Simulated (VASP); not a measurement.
Given:

```
CELL_PARAMETERS angstrom
      0.00000     2.11881     2.07727
      2.11881     0.00000     2.07727
      2.11881     2.11881     0.00000
ATOMIC_POSITIONS crystal
  Au 0.00000 0.00000 0.00000
```

Computed with PBE GGA, VASP's PBE PAW potentials (set 64) (plane waves; VASP). Numerical set-up: 480 eV cut-off, 14×14×14 Γ-centred mesh, first-order Methfessel-Paxton smearing of 0.10 eV, potentials Au.

Problem. Give the stress tensor in GPa (positive for a compressed cell).

Solution. 
```
-4.88   0.00   0.00
 0.00  -4.88   0.00
 0.00   0.00  -4.54
```
The pressure is its mean diagonal, -4.77 GPa.

The compound is Au in the fcc structure. This cell was strained or had an atom moved on purpose.
